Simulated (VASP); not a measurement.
Method: r2SCAN meta-GGA, VASP's PBE PAW potentials (set 64) (plane waves; VASP).

A VASP calculation is set up with these files.

### INCAR
```
SYSTEM = CdS
PREC = Accurate
ENCUT = 480
EDIFF = 1E-7
NELM = 100
ALGO = Normal
LREAL = .FALSE.
LASPH = .TRUE.
ISMEAR = 0
SIGMA = 0.05
METAGGA = R2SCAN
LMIXTAU = .TRUE.
LMAXMIX = 4
LWAVE = .FALSE.
LCHARG = .FALSE.
ISIF = 2
```

File KPOINTS:
```
Automatic mesh
0
Gamma
6 6 4
0 0 0
```

File POSCAR:
```
CdS
1
    2.0806356138    -3.6037664210     0.0000000000
    2.0806356138     3.6037664210     0.0000000000
    0.0000000000     0.0000000000     6.7599479128
Cd S
2 2
Direct
  0.6666670000   0.3333330000   0.5000154508
  0.3333330000   0.6666670000   0.0000154508
  0.6666670000   0.3333330000   0.8769845492
  0.3229272202   0.6770727798   0.3769845492
```

POTCAR, in this order: Cd S (PBE.64 set). Program: vasp_std.

Output

**OUTCAR**
```
 ion  position               nearest neighbor table
   1  0.667  0.333  0.500-   4 2.51   4 2.51   3 2.55   4 2.61
   2  0.333  0.667  0.000-   3 2.54   3 2.54   3 2.54   4 2.55
   3  0.667  0.333  0.877-   2 2.54   2 2.54   2 2.54   1 2.55
   4  0.323  0.677  0.377-   1 2.51   1 2.51   2 2.55   1 2.61
  LATTYP: Found a hexagonal cell.
 ALAT       =     4.1612710768
 C/A-ratio  =     1.6244911202
 Subroutine PRICEL returns:
 Original cell was already a primitive cell.
 Subroutine GETGRP returns: Found  2 space group operations
The static configuration has the point symmetry C_1h.
The dynamic configuration has the point symmetry C_1h.
 Subroutine INISYM returns: Found  2 space group operations
 Subroutine IBZKPT returns following result:
 Found     47 irreducible k-points:

 Following reciprocal coordinates:
            Coordinates               Weight
  0.000000  0.000000  0.000000      1.000000
  0.166667  0.000000  0.000000      4.000000
 -0.166667  0.166667  0.000000      2.000000
  0.333333  0.000000  0.000000      4.000000
 -0.333333  0.333333  0.000000      2.000000
  0.500000 -0.000000  0.000000      2.000000
  0.500000  0.500000  0.000000      1.000000
  0.166667  0.166667  0.000000      2.000000
 -0.166667  0.333333  0.000000      4.000000
  0.333333  0.166667  0.000000      4.000000
 -0.166667  0.500000  0.000000      4.000000
  0.500000  0.333333  0.000000      4.000000
  0.333333  0.333333  0.000000      2.000000
  0.000000  0.000000  0.250000      2.000000
  0.166667  0.000000  0.250000      4.000000
  0.000000  0.166667  0.250000      4.000000
 -0.166667  0.166667  0.250000      2.000000
  0.166667 -0.166667  0.250000      2.000000
  0.333333  0.000000  0.250000      4.000000
  0.000000  0.333333  0.250000      4.000000
 -0.333333  0.333333  0.250000      2.000000
...
```

OSZICAR:
```
       N       E                     dE             d eps       ncg     rms          rms(c)
DAV:   1     0.189144660846E+03    0.18914E+03   -0.17370E+04  2068   0.144E+03
DAV:   2    -0.560953241014E+02   -0.24524E+03   -0.23946E+03  2332   0.355E+02
DAV:   3    -0.695897206916E+02   -0.13494E+02   -0.13452E+02  2524   0.845E+01
DAV:   4    -0.697333933999E+02   -0.14367E+00   -0.14361E+00  2332   0.881E+00
DAV:   5    -0.697358536448E+02   -0.24602E-02   -0.24601E-02  2566   0.110E+00    0.110E+01
DAV:   6    -0.626562695692E+02    0.70796E+01   -0.73748E+00  2344   0.379E+01    0.121E+01
DAV:   7    -0.603117998526E+02    0.23445E+01   -0.88983E-01  2104   0.972E+00    0.874E+00
DAV:   8    -0.615244842630E+02   -0.12127E+01   -0.71052E-01  2068   0.881E+00    0.116E+00
DAV:   9    -0.583972565264E+02    0.31272E+01   -0.13596E+00  2110   0.838E+00    0.106E+00
DAV:  10    -0.588834661448E+02   -0.48621E+00   -0.17403E-01  2092   0.317E+00    0.736E-01
DAV:  11    -0.588825372386E+02    0.92891E-03   -0.18713E-03  2584   0.295E-01    0.704E-01
DAV:  12    -0.588877283410E+02   -0.51911E-02   -0.44719E-04  2128   0.213E-01    0.734E-01
DAV:  13    -0.592991923058E+02   -0.41146E+00   -0.16060E-01  2158   0.297E+00    0.776E-01
DAV:  14    -0.593597829679E+02   -0.60591E-01   -0.41819E-02  2290   0.164E+00    0.919E-01
DAV:  15    -0.593529892080E+02    0.67938E-02   -0.12041E-02  2164   0.911E-01    0.133E+00
DAV:  16    -0.593736208108E+02   -0.20632E-01   -0.19667E-02  2086   0.125E+00    0.240E+00
DAV:  17    -0.593788558346E+02   -0.52350E-02   -0.24347E-03  2410   0.376E-01    0.261E+00
DAV:  18    -0.593595672006E+02    0.19289E-01   -0.97184E-03  2182   0.791E-01    0.192E+00
DAV:  19    -0.593582546458E+02    0.13126E-02   -0.14832E-02  2266   0.976E-01    0.742E-01
DAV:  20    -0.593582633498E+02   -0.87040E-05   -0.46252E-03  2356   0.461E-01    0.313E-01
DAV:  21    -0.593648228583E+02   -0.65595E-02   -0.45745E-03  2068   0.605E-01    0.402E-01
DAV:  22    -0.593653389369E+02   -0.51608E-03   -0.21311E-03  2242   0.274E-01    0.565E-01
DAV:  23    -0.593655628803E+02   -0.22394E-03   -0.44687E-04  2218   0.152E-01    0.443E-01
DAV:  24    -0.593652966641E+02    0.26622E-03   -0.81044E-04  2104   0.244E-01    0.136E-01
DAV:  25    -0.593653222755E+02   -0.25611E-04   -0.24895E-04  2308   0.105E-01    0.266E-02
DAV:  26    -0.593653381329E+02   -0.15857E-04   -0.19951E-05  2146   0.424E-02    0.155E-02
DAV:  27    -0.593653451046E+02   -0.69717E-05   -0.94104E-06  2476   0.227E-02    0.230E-02
DAV:  28    -0.593653439236E+02    0.11810E-05   -0.91804E-06  2110   0.238E-02    0.137E-02
DAV:  29    -0.593653441579E+02   -0.23425E-06   -0.48096E-06  2296   0.129E-02    0.111E-02
DAV:  30    -0.593653435966E+02    0.56127E-06   -0.33807E-07  2104   0.571E-03    0.816E-03
DAV:  31    -0.593653448270E+02   -0.12304E-05   -0.10157E-06  2110   0.829E-03    0.407E-03
DAV:  32    -0.593653449005E+02   -0.73565E-07   -0.21529E-07  1584   0.373E-03
   1 F= -.59365345E+02 E0= -.59365345E+02  d E =-.274784E-13
```

OUTCAR:
```
------------------------ aborting loop because EDIFF is reached ----------------------------------------
  FORCE on cell =-STRESS in cart. coord.  units (eV):
  Direction    XX          YY          ZZ          XY          YZ          ZX
  --------------------------------------------------------------------------------------
  Total        0.8004604     -0.1704287      0.2766747      0.0000000      0.2604605      0.0000000
  in kB       12.6509877     -2.6935640      4.3727444      0.0000000      4.1164845      0.0000000
  external PRESSURE =       4.7767227 kB  Pullay stress =       0.0000000 kB
  volume of cell :      101.37
      direct lattice vectors                 reciprocal lattice vectors
     2.080635614 -3.603766421  0.000000000     0.240311180 -0.138743731  0.000000000
     2.080635614  3.603766421  0.000000000     0.240311180  0.138743731  0.000000000
     0.000000000  0.000000000  6.759947913     0.000000000  0.000000000  0.147930134
 POSITION                                       TOTAL-FORCE (eV/Angst)
 -----------------------------------------------------------------------------------
      2.08064     -1.20126      3.38008         0.000000      0.332515      0.024501
      2.08064      1.20126      0.00010         0.000000      0.002881      0.005238
      2.08064     -1.20126      5.92837         0.000000      0.037556      0.000686
      2.08064      1.27626      2.54840         0.000000     -0.372952     -0.030425
 -----------------------------------------------------------------------------------
    total drift:                                0.000000      0.000014      0.005801
  FREE ENERGIE OF THE ION-ELECTRON SYSTEM (eV)
  ---------------------------------------------------
  free  energy   TOTEN  =       -59.3653449005 eV

  energy  without entropy=      -59.3653449005  energy(sigma->0) =      -59.36534490
```
(Selected blocks of OUTCAR.)

The compound is CdS in the wurtzite structure. This cell was strained or had an atom moved on purpose.
